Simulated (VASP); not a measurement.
Method: PBE GGA, VASP's PBE PAW potentials (set 64) (plane waves; VASP).

VASP ran on this input.

**KPOINTS**
```
Automatic mesh
0
Gamma
11 11 1
0 0 0
```

### INCAR
```
SYSTEM = V(110) slab
PREC = Normal
ENCUT = 400
EDIFF = 1E-5
NELM = 100
ALGO = Normal
LREAL = .FALSE.
LASPH = .TRUE.
ISMEAR = 1
SIGMA = 0.1
GGA = PE
LMAXMIX = 4
LWAVE = .TRUE.
LCHARG = .FALSE.
NELMIN = 4
LDIPOL = .TRUE.
IDIPOL = 3
DIPOL = 0.5 0.5 0.5
IBRION = 2
ISIF = 2
NSW = 50
EDIFFG = -0.03
```

### POSCAR
```
V(110) slab
1
    2.5932519073     0.0000000000    -0.0000000000
   -0.8644176319     2.4449416762     0.0000000000
    0.0000000000     0.0000000000    25.4108143737
V
5
Direct
  0.5000000000   0.5000000000   0.3333480000
  0.0000000000   0.0000000000   0.4166740000
  0.5000000000   0.5000000000   0.5000000000
  0.0000000000   0.0000000000   0.5833260000
  0.5000000000   0.5000000000   0.6666520000
```

POTCAR, in this order: V_sv (PBE.64 set). Program: vasp_std.

The resulting files:

File OSZICAR:
```
...
DAV:  17    -0.430007649579E+02   -0.25558E-03   -0.20049E-03  3757   0.298E-01    0.202E-01
DAV:  18    -0.430005265679E+02    0.23839E-03   -0.80138E-04  3747   0.266E-01    0.109E-01
DAV:  19    -0.430004304174E+02    0.96150E-04   -0.13477E-03  3190   0.275E-01    0.393E-02
DAV:  20    -0.430006058896E+02   -0.17547E-03   -0.52836E-04  3218   0.176E-01    0.490E-02
DAV:  21    -0.430006303601E+02   -0.24471E-04   -0.12921E-04  3071   0.820E-02    0.161E-02
DAV:  22    -0.430006954224E+02   -0.65062E-04   -0.42329E-05  2639   0.507E-02    0.133E-02
DAV:  23    -0.430007223864E+02   -0.26964E-04   -0.58070E-06  2009   0.144E-02    0.571E-03
DAV:  24    -0.430007384635E+02   -0.16077E-04   -0.40714E-06  1944   0.965E-03    0.300E-03
DAV:  25    -0.430007531986E+02   -0.14735E-04   -0.30427E-06  1901   0.102E-02    0.365E-03
DAV:  26    -0.430007657914E+02   -0.12593E-04   -0.82341E-07  1785   0.483E-03    0.205E-03
DAV:  27    -0.430007726733E+02   -0.68819E-05   -0.61855E-07  1734   0.411E-03
   1 F= -.43000773E+02 E0= -.43000466E+02  d E =-.430008E+02
       N       E                     dE             d eps       ncg     rms          rms(c)
DAV:   1    -0.429445629675E+02    0.56203E-01   -0.11982E+01  3348   0.508E+01    0.806E-01
DAV:   2    -0.430972273223E+02   -0.15266E+00   -0.11766E+00  3568   0.947E+00    0.277E+00
DAV:   3    -0.430291242218E+02    0.68103E-01   -0.36429E-01  3809   0.502E+00    0.809E-01
DAV:   4    -0.430315204154E+02   -0.23962E-02   -0.92822E-02  3806   0.263E+00    0.820E-01
DAV:   5    -0.430255563171E+02    0.59641E-02   -0.39197E-02  3749   0.189E+00    0.365E-01
DAV:   6    -0.430248704253E+02    0.68589E-03   -0.58837E-03  3773   0.759E-01    0.961E-02
DAV:   7    -0.430248575692E+02    0.12856E-04   -0.52259E-04  3688   0.201E-01    0.313E-02
DAV:   8    -0.430248611833E+02   -0.36142E-05   -0.46119E-05  2867   0.681E-02
   2 F= -.43024861E+02 E0= -.43025210E+02  d E =-.240885E-01
       N       E                     dE             d eps       ncg     rms          rms(c)
DAV:   1    -0.428702581456E+02    0.15460E+00   -0.25166E+01  3348   0.737E+01    0.125E+00
DAV:   2    -0.431975769476E+02   -0.32732E+00   -0.25035E+00  3552   0.138E+01    0.403E+00
DAV:   3    -0.430505955569E+02    0.14698E+00   -0.84531E-01  3850   0.671E+00    0.116E+00
DAV:   4    -0.430629064465E+02   -0.12311E-01   -0.25310E-01  3844   0.421E+00    0.139E+00
DAV:   5    -0.430438229383E+02    0.19084E-01   -0.10857E-01  3804   0.307E+00    0.497E-01
DAV:   6    -0.430426289177E+02    0.11940E-02   -0.12114E-02  3779   0.105E+00    0.153E-01
DAV:   7    -0.430425563740E+02    0.72544E-04   -0.12686E-03  3679   0.339E-01    0.472E-02
DAV:   8    -0.430425637917E+02   -0.74176E-05   -0.11084E-04  3680   0.111E-01    0.117E-02
DAV:   9    -0.430425649379E+02   -0.11463E-05   -0.78403E-06  2142   0.313E-02
   3 F= -.43042565E+02 E0= -.43043406E+02  d E =-.417923E-01
       N       E                     dE             d eps       ncg     rms          rms(c)
DAV:   1    -0.430293182129E+02    0.13246E-01   -0.21279E+00  3348   0.215E+01    0.355E-01
DAV:   2    -0.430614397795E+02   -0.32122E-01   -0.22356E-01  3616   0.431E+00    0.137E+00
DAV:   3    -0.430441809387E+02    0.17259E-01   -0.82959E-02  3809   0.269E+00    0.355E-01
DAV:   4    -0.430442961903E+02   -0.11525E-03   -0.14919E-02  3813   0.112E+00    0.311E-01
DAV:   5    -0.430436011694E+02    0.69502E-03   -0.60343E-03  3755   0.734E-01    0.180E-01
DAV:   6    -0.430434410015E+02    0.16017E-03   -0.12456E-03  3755   0.356E-01    0.453E-02
DAV:   7    -0.430434377173E+02    0.32841E-05   -0.97046E-05  3580   0.918E-02
   4 F= -.43043438E+02 E0= -.43044357E+02  d E =-.426650E-01
       N       E                     dE             d eps       ncg     rms          rms(c)
DAV:   1    -0.430431624494E+02    0.27855E-03   -0.42299E-02  3362   0.303E+00    0.499E-02
DAV:   2    -0.430438573591E+02   -0.69491E-03   -0.45916E-03  3656   0.627E-01    0.210E-01
DAV:   3    -0.430434545607E+02    0.40280E-03   -0.16672E-03  3816   0.407E-01    0.518E-02
DAV:   4    -0.430434512838E+02    0.32769E-05   -0.24134E-04  3460   0.150E-01    0.383E-02
DAV:   5    -0.430434442188E+02    0.70650E-05   -0.96792E-05  3141   0.914E-02
   5 F= -.43043444E+02 E0= -.43044354E+02  d E =-.426715E-01
       N       E                     dE             d eps       ncg     rms          rms(c)
DAV:   1    -0.430341138661E+02    0.93374E-02   -0.17440E+00  3348   0.197E+01    0.316E-01
DAV:   2    -0.430695403221E+02   -0.35426E-01   -0.20932E-01  3616   0.440E+00    0.149E+00
DAV:   3    -0.430463164509E+02    0.23224E-01   -0.10164E-01  3824   0.300E+00    0.219E-01
DAV:   4    -0.430468250020E+02   -0.50855E-03   -0.91044E-03  3714   0.821E-01    0.277E-01
DAV:   5    -0.430462788420E+02    0.54616E-03   -0.42529E-03  3755   0.629E-01    0.131E-01
DAV:   6    -0.430462121147E+02    0.66727E-04   -0.58714E-04  3803   0.244E-01    0.433E-02
DAV:   7    -0.430462210324E+02   -0.89178E-05   -0.63029E-05  3050   0.673E-02
   6 F= -.43046221E+02 E0= -.43047102E+02  d E =-.277681E-02
       N       E                     dE             d eps       ncg     rms          rms(c)
DAV:   1    -0.429410860378E+02    0.10513E+00   -0.15659E+01  3348   0.589E+01    0.102E+00
DAV:   2    -0.432868472948E+02   -0.34576E+00   -0.20470E+00  3632   0.141E+01    0.497E+00
DAV:   3    -0.430539027696E+02    0.23294E+00   -0.10940E+00  3824   0.800E+00    0.750E-01
DAV:   4    -0.430591198362E+02   -0.52171E-02   -0.11996E-01  3767   0.273E+00    0.927E-01
DAV:   5    -0.430522715820E+02    0.68483E-02   -0.43898E-02  3747   0.195E+00    0.346E-01
DAV:   6    -0.430519708466E+02    0.30074E-03   -0.31229E-03  3786   0.593E-01    0.126E-01
DAV:   7    -0.430520558087E+02   -0.84962E-04   -0.34323E-04  3508   0.164E-01    0.361E-02
DAV:   8    -0.430520716429E+02   -0.15834E-04   -0.71625E-05  3266   0.662E-02    0.158E-02
DAV:   9    -0.430520732476E+02   -0.16047E-05   -0.14457E-05  2145   0.498E-02
   7 F= -.43052073E+02 E0= -.43052769E+02  d E =-.862903E-02
       N       E                     dE             d eps       ncg     rms          rms(c)
DAV:   1    -0.425869785973E+02    0.46509E+00   -0.62292E+01  3348   0.117E+02    0.235E+00
DAV:   2    -0.442625515829E+02   -0.16756E+01   -0.91572E+00  3609   0.307E+01    0.115E+01
DAV:   3    -0.430638670210E+02    0.11987E+01   -0.52696E+00  3848   0.154E+01    0.177E+00
DAV:   4    -0.430883021046E+02   -0.24435E-01   -0.73384E-01  3771   0.598E+00    0.201E+00
DAV:   5    -0.430538189237E+02    0.34483E-01   -0.19383E-01  3818   0.388E+00    0.616E-01
DAV:   6    -0.430540718087E+02   -0.25289E-03   -0.94987E-03  3440   0.940E-01    0.316E-01
DAV:   7    -0.430542322970E+02   -0.16049E-03   -0.17402E-03  3960   0.428E-01    0.107E-01
DAV:   8    -0.430543074888E+02   -0.75192E-04   -0.31936E-04  3966   0.162E-01    0.250E-02
DAV:   9    -0.430543148523E+02   -0.73635E-05   -0.28104E-05  2475   0.490E-02
   8 F= -.43054315E+02 E0= -.43054543E+02  d E =-.108706E-01
       N       E                     dE             d eps       ncg     rms          rms(c)
DAV:   1    -0.430005028036E+02    0.53805E-01   -0.77931E+00  3348   0.417E+01    0.668E-01
DAV:   2    -0.431647195605E+02   -0.16422E+00   -0.94434E-01  3648   0.906E+00    0.318E+00
DAV:   3    -0.430543493383E+02    0.11037E+00   -0.44979E-01  3793   0.655E+00    0.448E-01
DAV:   4    -0.430561760494E+02   -0.18267E-02   -0.29071E-02  3629   0.157E+00    0.458E-01
DAV:   5    -0.430554419121E+02    0.73414E-03   -0.16102E-02  3747   0.119E+00    0.345E-01
DAV:   6    -0.430549209633E+02    0.52095E-03   -0.48063E-03  3781   0.702E-01    0.124E-01
DAV:   7    -0.430549172118E+02    0.37514E-05   -0.47825E-04  3646   0.184E-01    0.357E-02
DAV:   8    -0.430549147205E+02    0.24914E-05   -0.65228E-05  3465   0.978E-02
   9 F= -.43054915E+02 E0= -.43055251E+02  d E =-.114705E-01
```

File OUTCAR:
```
------------------------ aborting loop because EDIFF is reached ----------------------------------------
  FORCE on cell =-STRESS in cart. coord.  units (eV):
  Direction    XX          YY          ZZ          XY          YZ          ZX
  --------------------------------------------------------------------------------------
  Total       -1.6174335     -1.2746626     -0.6902564      0.4847518      0.0000000      0.0000000
  in kB      -16.0844131    -12.6757605     -6.8641893      4.8205682      0.0000000      0.0000000
  external PRESSURE =     -11.8747876 kB  Pullay stress =       0.0000000 kB
  volume of cell :      161.11
      direct lattice vectors                 reciprocal lattice vectors
     2.593251907  0.000000000  0.000000000     0.385616221  0.136335956  0.000000000
    -0.864417632  2.444941676  0.000000000     0.000000000  0.409007712  0.000000000
     0.000000000  0.000000000 25.410814374     0.000000000  0.000000000  0.039353324
 POSITION                                       TOTAL-FORCE (eV/Angst)
 -----------------------------------------------------------------------------------
      0.86442      1.22247      8.59300        -0.000000      0.000000     -0.008497
      0.00000      0.00000     10.58734         0.000000      0.000000      0.023455
      0.86442      1.22247     12.70541         0.000000      0.000000      0.000000
      0.00000      0.00000     14.82348         0.000000      0.000000     -0.023455
      0.86442      1.22247     16.81782        -0.000000     -0.000000      0.008497
 -----------------------------------------------------------------------------------
    total drift:                                0.000000      0.000000      0.000000
  FREE ENERGIE OF THE ION-ELECTRON SYSTEM (eV)
  ---------------------------------------------------
  free  energy   TOTEN  =       -43.0549147205 eV

  energy  without entropy=      -43.0559231723  energy(sigma->0) =      -43.05525087

 reached required accuracy - stopping structural energy minimisation
```
(Selected blocks of OUTCAR.)

### CONTCAR
```
V(110) slab
   1.00000000000000
     2.5932519073000000    0.0000000000000000    0.0000000000000000
    -0.8644176319000000    2.4449416762000000    0.0000000000000000
     0.0000000000000000    0.0000000000000000   25.4108143736999992
  V
     5
Direct
     0.5000000000000000    0.5000000000000000    0.3381629700793142
     0.0000000000000000    0.0000000000000000    0.4166468273249866
     0.5000000000000000    0.5000000000000000    0.5000000000000000
     0.0000000000000000    0.0000000000000000    0.5833531726750134
     0.5000000000000000    0.5000000000000000    0.6618370299206857
```

**OUTCAR**
```
 val. band max:        1.4596562490   @ k =   0.0000   0.0000   0.0000

 cond. band min:       1.4772591405   @ k =  -0.1818   0.0909   0.0000


 Fermi energy:         1.4649499806

 k-point     1 :       0.0000    0.0000    0.0000
  band No.  band energies     occupation
      1     -62.3641      2.00000
      2     -62.3606      2.00000
      3     -62.2214      2.00000
      4     -62.1353      2.00000
      5     -62.0862      2.00000
      6     -36.5315      2.00000
      7     -36.4470      2.00000
      8     -36.1534      2.00000
      9     -35.9291      2.00000
     10     -35.9199      2.00000
     11     -35.8166      2.00000
     12     -35.7581      2.00000
     13     -35.7274      2.00000
     14     -35.7272      2.00000
     15     -35.6370      2.00000
     16     -35.6323      2.00000
     17     -35.6016      2.00000
     18     -35.6014      2.00000
     19     -35.5716      2.00000
     20     -35.5658      2.00000
     21      -4.8667      2.00000
     22      -4.1053      2.00000
     23      -2.9551      2.00000
     24      -2.1307      2.00000
     25      -1.8207      2.00000
     26       0.2708      2.00000
     27       0.4262      2.00000
     28       0.9554      2.00000
     29       1.0641      2.00000
     30       1.1050      2.00000
     31       1.4597      1.08946
     32       1.7527     -0.00036
     33       1.7573     -0.00028
     34       1.7805     -0.00008
     35       1.8957     -0.00000
     36       2.3055     -0.00000
     37       2.3491     -0.00000
     38       2.9813     -0.00000
     39       3.4372     -0.00000

 k-point     2 :       0.0909    0.0000    0.0000
  band No.  band energies     occupation
      1     -62.3540      2.00000
      2     -62.3507      2.00000
      3     -62.2125      2.00000
      4     -62.1294      2.00000
      5     -62.0820      2.00000
      6     -36.5115      2.00000
      7     -36.4377      2.00000
      8     -36.1698      2.00000
      9     -35.9757      2.00000
...
```

The cell is a thin slab with vacuum, built from V (bcc): (110) face. The run is not spin-polarised, so no magnetic state was tried.
